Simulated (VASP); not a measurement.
# Si in VASP: single point with HSE06

Aim: the single point of Si with HSE06.

Everything below comes from runs of VASP 6.6.1. Logs are shortened: lines on timing, memory, paths and dates and some standing lists are left out, and cuts for length are marked.

### 1 The cell of the first run

The typed cell holds 64 atoms: a = 10.971 Å, b = 10.971 Å, c = 10.971 Å, α = 90.00°, β = 90.00°, γ = 90.00°.

### 2 Single point, HSE06

The input, POSCAR:

```
Si
1.0
   10.9712500874      0.0000649348      0.0000184780
    0.0000649348     10.9709832466     -0.0000603454
    0.0000184780     -0.0000603454     10.9712212545
Si
64
Direct
    1.0001796482      0.9996939384      1.0005714111
    0.1252107009      0.1246727890      0.1255641009
    1.0001859611      0.2496563350      0.2505560796
    0.1251642507      0.3746539602      0.3755838149
    0.2501588090     -0.0003508277      0.2505898246
    0.3751717613      0.1246721165      0.3755563309
    0.2502119568      0.2496784134      1.0005718365
    0.3751994813      0.3746828143      0.1255762499
    0.0001754634     -0.0003117590      0.5005733932
    0.1252058686      0.1246681683      0.6255651368
    1.0001898633      0.2496637589      0.7505642026
    0.1251698190      0.3746536157      0.8755928917
    0.2501684598     -0.0003539492      0.7505866918
    0.3751812414      0.1246642702      0.8755557780
    0.2502007747      0.2496828265      0.5005760307
    0.3751917490      0.3746851076      0.6255818953
    0.0001805672      0.4996892215      1.0005683466
    0.1251966507      0.6246695644      0.1255709498
    0.0001909457      0.7496635464      0.2505746503
    0.1251649989      0.8746539088      0.3755980322
    0.2501652897      0.4996479216      0.2505788424
    0.3751647001      0.6246672133      0.3755644874
    0.2501996963      0.7496837468      0.0005897759
    0.3751979151      0.8746902910      0.1255855540
    0.0001751612      0.4996929300      0.5005626201
    0.1251951907      0.6246678211      0.6255696269
    1.0001826523      0.7496557850      0.7505683656
    0.1251650355      0.8746543634      0.8755902734
    0.2501575400      0.4996506140      0.7505836418
    0.3751643809      0.6246660898      0.8755601357
    0.2501951778      0.7496793576      0.5005876488
    0.3752005041      0.8746737764      0.6255845112
    0.5001831569     -0.0003114158      0.0005738591
    0.6252066079      0.1246662473      0.1255670021
    0.5001865108      0.2496549417      0.2505650589
    0.6251614956      0.3746484335      0.3755948178
    0.7501660562     -0.0003489672      0.2505937817
    0.8751798526      0.1246757948      0.3755585923
    0.7502062904      0.2496836219      1.0005810460
    0.8751957601      0.3746937973      0.1255872943
    0.5001720802      0.9996875208      0.5005712765
    0.6252066974      0.1246604042      0.6255637525
    0.5001888622      0.2496553265      0.7505568805
    0.6251668902      0.3746541407      0.8755838673
    0.7501610560      0.9996514331      0.7505983337
    0.8751762416      0.1246729781      0.8755547970
    0.7502015106      0.2496773408      0.5005790267
    0.8751968647      0.3746829339      0.6255746122
    0.5001816279      0.4996877275      1.0005659409
    0.6251925209      0.6246659342      0.1255752307
    0.5001777223      0.7496558878      0.2505683074
    0.6251619937      0.8746499048      0.3755925507
    0.7501554122      0.4996476362      0.2505911567
    0.8751602715      0.6246765854      0.3755565808
    0.7502027858      0.7496762436      1.0005978899
    0.8752027117      0.8746885797      0.1255853099
    0.5001765743      0.4996860036      0.5005699826
    0.6251958072      0.6246636645      0.6255709399
    0.5001902611      0.7496583444      0.7505768094
    0.6251720176      0.8746460569      0.8756010575
    0.7501704734      0.4996489940      0.7505858493
    0.8751661649      0.6246721664      0.8755646716
    0.7501971795      0.7496832780      0.5005940595
    0.8751935444      0.8746889417      0.6255914777
```

The input, INCAR.step1:

```
SYSTEM = Si
PREC     = Accurate       ! precision mode
ENCUT    = 520            ! plane-wave cutoff, eV
EDIFF    = 1E-5           ! SCF threshold, eV
ISMEAR   = 0              ! smearing method
SIGMA    = 0.01           ! smearing width, eV
LREAL    = Auto         
LASPH    = .True.         ! aspherical terms in the spheres
NELM     = 80             ! most SCF steps
ALGO     = Normal         ! electronic algorithm
ISIF     = 2              ! what is computed and relaxed
LWAVE    = .True.         ! write WAVECAR
LCHARG   = .False.        ! write CHGCAR
GGA      = PE             ! functional
NBANDS   = 166            ! bands
LUSENCCL = .False.
```

The input, INCAR.step2:

```
SYSTEM = Si
PREC     = Accurate       ! precision mode
ENCUT    = 520            ! plane-wave cutoff, eV
EDIFF    = 1E-6           ! SCF threshold, eV
ISMEAR   = 0              ! smearing method
SIGMA    = 0.01           ! smearing width, eV
LREAL    = Auto         
LASPH    = .True.         ! aspherical terms in the spheres
NELM     = 80             ! most SCF steps
ALGO     = Normal         ! electronic algorithm
ISIF     = 2              ! what is computed and relaxed
LWAVE    = .False.        ! write WAVECAR
LCHARG   = .False.        ! write CHGCAR
GGA      = PE             ! functional
LHFCALC  = .True.         ! exact exchange
HFSCREEN = 0.2079         ! screening, 1/A
PRECFOCK = Fast         
ISTART   = 1            
NBANDS   = 166            ! bands
LUSENCCL = .False.
```

The input, KPOINTS:

```
regular mesh
0
Gamma
  1 1 1
  0 0 0
```

Potentials or basis: VASP PAW PBE potentials, release 64 (Si).

Started as:

```
> cat potpaw_PBE.64/Si/POTCAR > POTCAR
> cp INCAR.step1 INCAR
> mpirun -np 1 vasp_gam > vasp.out
> cp INCAR.step2 INCAR
> mpirun -np 1 vasp_gam > vasp.out
```

OUTCAR:

```text
SYSTEM = Si
   PREC = Accurate
   ENCUT = 520
   EDIFF = 1E-6
   ISMEAR = 0
   LREAL = Auto
   LASPH = .True.
   NELM = 80
   ISIF = 2
   GGA = PE
   LHFCALC = .True.
   HFSCREEN = 0.2079
   PRECFOCK = Fast
   ISTART = 1

 ion  position               nearest neighbor table
   1  0.000  1.000  0.001-  56 2.38  46 2.38  28 2.38   2 2.38
   2  0.125  0.125  0.126-   3 2.38   5 2.38   7 2.38   1 2.38
   3  0.000  0.250  0.251-  38 2.38  40 2.38   2 2.38   4 2.38
   4  0.125  0.375  0.376-  15 2.38  21 2.38  25 2.38   3 2.38
   5  0.250  1.000  0.251-   2 2.38  24 2.38  20 2.38   6 2.38
   6  0.375  0.125  0.376-  35 2.38  15 2.38  41 2.38   5 2.38
[... 56 lines left out ...]
  63  0.750  0.750  0.501-  64 2.38  58 2.38  52 2.38  54 2.38
  64  0.875  0.875  0.626-  45 2.38  27 2.38  63 2.38   9 2.38

  LATTYP: Found a simple tetragonal cell.
 ALAT       =    10.9712500876
 C/A-ratio  =     0.9999756782

  Lattice vectors:

 A1 = ( -10.9712500874,  -0.0000649348,  -0.0000184780)
 A2 = (   0.0000184780,  -0.0000603454,  10.9712212545)
 A3 = (   0.0000649348,  10.9709832466,  -0.0000603454)

Analysis of symmetry for initial positions (statically):
=====================================================================
 Subroutine PRICEL returns:
 Original cell was already a primitive cell.

 Routine SETGRP: Setting up the symmetry group for a
 simple tetragonal supercell.

 Subroutine GETGRP returns: Found  1 space group operations
 (whereof  1 operations were pure point group operations)
 out of a pool of 16 trial point group operations.

The static configuration has the point symmetry C_1 .

Analysis of symmetry for dynamics (positions and initial velocities):
=====================================================================
 Subroutine PRICEL returns:
 Original cell was already a primitive cell.

 Routine SETGRP: Setting up the symmetry group for a
 simple tetragonal supercell.

 Subroutine GETGRP returns: Found  1 space group operations
 (whereof  1 operations were pure point group operations)
 out of a pool of 16 trial point group operations.

The dynamic configuration has the point symmetry C_1 .

 Subroutine INISYM returns: Found  1 space group operations
 (whereof  1 operations are pure point group operations),
 and found     1 'primitive' translations

----------------------------------------------------------------------------------------

                                     Primitive cell

  volume of cell :    1320.5554

  direct lattice vectors                    reciprocal lattice vectors
    10.971250087  0.000064935  0.000018478     0.091147316 -0.000000539 -0.000000154
     0.000064935 10.970983247 -0.000060345    -0.000000539  0.091149533  0.000000501
     0.000018478 -0.000060345 10.971221254    -0.000000154  0.000000501  0.091147556

  length of vectors
    10.971250088 10.970983247 10.971221255     0.091147316  0.091149533  0.091147556

  position of ions in fractional coordinates (direct lattice)
     0.000179648  0.999693938  0.000571411
     0.125210701  0.124672789  0.125564101
     0.000185961  0.249656335  0.250556080
     0.125164251  0.374653960  0.375583815
     0.250158809  0.999649172  0.250589825
     0.375171761  0.124672117  0.375556331
[... 56 lines left out ...]
     0.750197179  0.749683278  0.500594060
     0.875193544  0.874688942  0.625591478

  ion indices of the primitive-cell ions
   primitive index   ion index
                 1           1
                 2           2
                 3           3
                 4           4
                 5           5
                 6           6
[... 56 lines left out ...]
                63          63
                64          64

----------------------------------------------------------------------------------------

 KPOINTS: regular mesh

Automatic generation of k-mesh.
 Grid dimensions read from file:
 generate k-points for:    1    1    1

 Generating k-lattice:

  Cartesian coordinates                     Fractional coordinates (reciprocal lattice)
     0.091147316 -0.000000539 -0.000000154     1.000000000 -0.000000000  0.000000000
    -0.000000539  0.091149533  0.000000501     0.000000000  1.000000000 -0.000000000
    -0.000000154  0.000000501  0.091147556     0.000000000 -0.000000000  1.000000000

  Length of vectors
     0.091147316  0.091149533  0.091147556

  Shift w.r.t. Gamma in fractional coordinates (k-lattice)
     0.000000000  0.000000000  0.000000000

 Subroutine IBZKPT returns following result:
 ===========================================

 Found      1 irreducible k-points:

 Following reciprocal coordinates:
            Coordinates               Weight
  0.000000  0.000000  0.000000      1.000000
   k-points           NKPTS =      1   k-points in BZ     NKDIM =      1   number of bands    NBANDS=    166
   number of dos      NEDOS =    301   number of ions     NIONS =     64
   total plane-waves  NPLWV = 592704
   dimension x,y,z NGX =    84 NGY =   84 NGZ =   84
   dimension x,y,z NGXF=   168 NGYF=  168 NGZF=  168
   ions per type =              64
   NGX,Y,Z   is equivalent  to a cutoff of  12.73, 12.73, 12.73 a.u.
   NGXF,Y,Z  is equivalent  to a cutoff of  25.46, 25.46, 25.46 a.u.
 SYSTEM =  Si
   PREC   = accura    normal or accurate (medium, high low for compatibility)
   ISTART =      1    job   : 0-new  1-cont  2-samecut
   ICHARG =      0    charge: 1-file 2-atom 10-const
   ISPIN  =      1    spin polarized calculation?
   LNONCOLLINEAR =      F non collinear calculations
   LSORBIT =      F    spin-orbit coupling
   LASPH  =      T    aspherical Exc in radial PAW
   ENCUT  =  520.0 eV  38.22 Ry    6.18 a.u.  20.40 20.40 20.40*2*pi/ulx,y,z
   NELM   =     80;   NELMIN=  2; NELMDL=  0     # of ELM steps
   EDIFF  = 0.1E-05   stopping-criterion for ELM
   LREAL  =      T    real-space projection
   EDIFFG = 0.1E-04   stopping-criterion for IOM
   NSW    =      0    number of steps for IOM
   IBRION =     -1    ionic relax: 0-MD 1-quasi-New 2-CG
   NFREE  =      0    steps in history (QN), initial steepest desc. (CG)
   ISIF   =      2    stress and relaxation
   ISYM   =      3    0-nonsym 1-usesym 2-fastsym
   POTIM  = 0.5000    time-step for ionic-motion
   TEBEG  =    0.0;   TEEND  =   0.0 temperature during run
   PSTRESS=    0.0 pullay stress
   NELECT =     256.0000    total number of electrons
   NUPDOWN=      -1.0000    fix difference up-down
   EMIN   =  10.00;   EMAX   =-10.00  energy-range for DOS
   EFERMI =   0.00;   METHOD = LEGACY
   ISMEAR =     0;   SIGMA  =   0.01  broadening in eV -4-tet -1-fermi 0-gaus
   EFERMI_NEDOS =   21; number of points for ismear=-14 and -15
   IALGO  =     38    algorithm
   IMIX   =      1    mixing-type and parameters
     AMIX     =   0.40;   BMIX     =  1.00
     AMIX_MAG =   1.60;   BMIX_MAG =  1.00
  volume/ion in A,a.u.               =      20.63       139.24
  Fermi-wavevector in a.u.,A,eV,Ry     =   0.947478  1.790474 12.214156  0.897715
  Thomas-Fermi vector in A             =   2.075575
   LORBIT       =      0    0 simple, 1 ext, 2 COOP (PROOUT), +10 PAW based schemes
   GGA     = PE    functional components
   LHFCALC =     T    Hartree Fock is set to
   PRECFOCK=fast      Normal, Fast or Accurate (Low or Medium for compatibility)
   ENCUT4O =  -1.0   cutoff for four orbital integrals eV
   NKREDX  =     1    reduce k-point grid by
   NKREDY  =     1    reduce k-point grid by
   NKREDZ  =     1    reduce k-point grid by
   AEXX    =    0.2500 exact exchange contribution
   HFSCREEN=    0.2079 screening length (either q_TF or 0.3 A-1)
   HFSCREENC=   0.2079 screening length for correlation (either q_TF or 0.3 A-1)
   ENCUTFOCK=  -1.0 apply spherical cutoff to Coloumb kernel
   IVDW    =     0    specifies the selected vdW correction
   LEPSILON=     F    determine dielectric tensor
   LRPA    =     F    only Hartree local field effects (RPA)
 non-spin polarized calculation
 Gauss-broadening in eV      SIGMA  =   0.01
  energy-cutoff  :      520.00
  volume of cell :     1320.56
 maximum number of plane-waves:     17793
 NGX is ok and might be reduce to    84
  NGX = 42; NGY = 42; NGZ = 42

 number of electron     255.9999961 magnetization

 Free energy of the ion-electron system (eV)
  ---------------------------------------------------
  ext. energy  EPLUGINS =         0.00000000
  ---------------------------------------------------
  free energy    TOTEN  =      -395.68700708 eV

  energy without entropy =     -395.68700708  energy(sigma->0) =     -395.68700708

 E-fermi :   5.2472     XC(G=0):  -7.7356

 val. band max:        5.1775681497   @ k =   0.0000   0.0000   0.0000
 cond. band min:       6.5693960657   @ k =   0.0000   0.0000   0.0000
 fundamental gap:      1.3918279160
 Fermi energy:         5.2471844483

 k-point     1 :       0.0000    0.0000    0.0000
  band No.  band energies     occupation
      1      -7.8534      2.00000
      2      -6.6828      2.00000
      3      -6.6828      2.00000
      4      -6.6827      2.00000
      5      -6.6827      2.00000
      6      -6.6827      2.00000
[... 132 lines left out ...]
    139       7.0010      0.00000
    140       7.0010      0.00000
 [bands above 140 left out]

------------------------ aborting loop because EDIFF is reached ----------------------------------------

  FORCE on cell =-STRESS in cart. coord.  units (eV):
  Direction    XX          YY          ZZ          XY          YZ          ZX
  --------------------------------------------------------------------------------------
  -------------------------------------------------------------------------------------
  Total      -16.2671465    -16.2652048    -16.3671094      0.0074295      0.0630538     -0.0542466
  in kB      -19.7362810    -19.7339252    -19.8575621      0.0090139      0.0765007     -0.0658153
  external PRESSURE =     -19.7759228 kB  Pullay stress =       0.0000000 kB

 VOLUME and BASIS-vectors are now :
 -----------------------------------------------------------------------------
  energy-cutoff  :      520.00
  volume of cell :     1320.56
      direct lattice vectors                 reciprocal lattice vectors
    10.971250087  0.000064935  0.000018478     0.091147316 -0.000000539 -0.000000154
     0.000064935 10.970983247 -0.000060345    -0.000000539  0.091149533  0.000000501
     0.000018478 -0.000060345 10.971221254    -0.000000154  0.000000501  0.091147556

 POSITION                                       TOTAL-FORCE (eV/Angst)
 -----------------------------------------------------------------------------------
      0.00204     10.96763      0.00621         0.000044      0.000163     -0.001508
      1.37373      1.36778      1.37759        -0.000133     -0.001475      0.001308
      0.00206      2.73896      2.74889        -0.000221      0.002120     -0.000437
      1.37324      4.11031      4.12059         0.000861     -0.000566      0.000772
      2.74462     10.96714      2.74922         0.000606      0.002044     -0.001499
      4.11612      1.36778      4.12031         0.000382     -0.001528      0.002192
[... 56 lines left out ...]
      8.23066      8.22478      5.49210        -0.001319      0.000573     -0.002078
      9.60204      9.59622      6.86347         0.000132     -0.001388      0.000778
 -----------------------------------------------------------------------------------
    total drift:                                0.034059     -0.006487      0.036669

  FREE ENERGIE OF THE ION-ELECTRON SYSTEM (eV)
  ---------------------------------------------------
  free  energy   TOTEN  =      -395.6870070752 eV

  energy  without entropy=     -395.6870070752  energy(sigma->0) =     -395.68700708
```

Run time: 5.2 min. Hardware: 1 × NVIDIA H100 80GB with 1 thread of AMD EPYC 7R13 (Zen 3), shared host; peak memory 1.7 GiB.

What came out:

```
Free energy            : -395.6870 eV
Pressure               : -2.0 GPa
Largest force          : 0.003 eV/Å
Band gap on the k mesh : 1.39 eV
```

Forces in eV/Å, atoms in the order of the input:
```
Si   0.000  0.000 -0.002
Si   0.000 -0.001  0.001
Si   0.000  0.002  0.000
Si   0.001 -0.001  0.001
Si   0.001  0.002 -0.001
Si   0.000 -0.002  0.002
Si  -0.001  0.001 -0.001
Si   0.001 -0.001  0.001
Si   0.000  0.001 -0.001
Si   0.000 -0.001  0.002
Si  -0.001  0.001 -0.002
Si   0.001 -0.001  0.001
Si   0.000  0.002 -0.002
Si   0.001 -0.001  0.002
Si  -0.001  0.001 -0.001
Si   0.000 -0.001  0.001
Si  -0.001  0.001 -0.001
Si   0.001 -0.001  0.001
Si  -0.002  0.001 -0.002
Si   0.001  0.000  0.001
Si   0.000  0.002 -0.001
Si   0.001 -0.001  0.001
Si  -0.001  0.000 -0.002
Si   0.000 -0.002  0.001
Si  -0.001  0.000 -0.001
Si   0.000 -0.001  0.001
Si  -0.001  0.002 -0.001
Si   0.001 -0.001  0.001
Si   0.000  0.002 -0.001
Si   0.001 -0.001  0.002
Si  -0.001  0.000 -0.001
Si   0.000 -0.001  0.001
Si   0.000  0.000 -0.001
Si   0.001 -0.001  0.002
Si  -0.001  0.002 -0.002
Si   0.001 -0.001  0.000
Si   0.000  0.002 -0.002
Si   0.000 -0.002  0.002
Si  -0.001  0.001 -0.002
Si   0.000 -0.002  0.000
Si   0.000  0.000 -0.001
Si   0.000 -0.001  0.002
Si  -0.001  0.002 -0.001
Si   0.001 -0.001  0.001
Si   0.000  0.001 -0.002
Si   0.001 -0.001  0.003
Si  -0.001  0.001 -0.001
Si   0.001 -0.001  0.002
Si  -0.001  0.000 -0.001
Si   0.000 -0.001  0.001
Si   0.000  0.002 -0.001
Si   0.001  0.000  0.001
Si   0.000  0.002 -0.001
Si   0.001 -0.001  0.003
Si  -0.001  0.001 -0.002
Si   0.000 -0.001  0.002
Si  -0.001  0.000 -0.001
Si   0.001 -0.001  0.002
Si  -0.001  0.001 -0.002
Si   0.001  0.000  0.001
Si  -0.001  0.002 -0.002
Si   0.001 -0.001  0.002
Si  -0.001  0.001 -0.002
Si   0.000 -0.001  0.001
```

Caveat: the k points lie up to 0.57 Å⁻¹ apart; the PAW data sets were made with another functional, which shifts forces and pressure a little. A k mesh can miss the band edges.
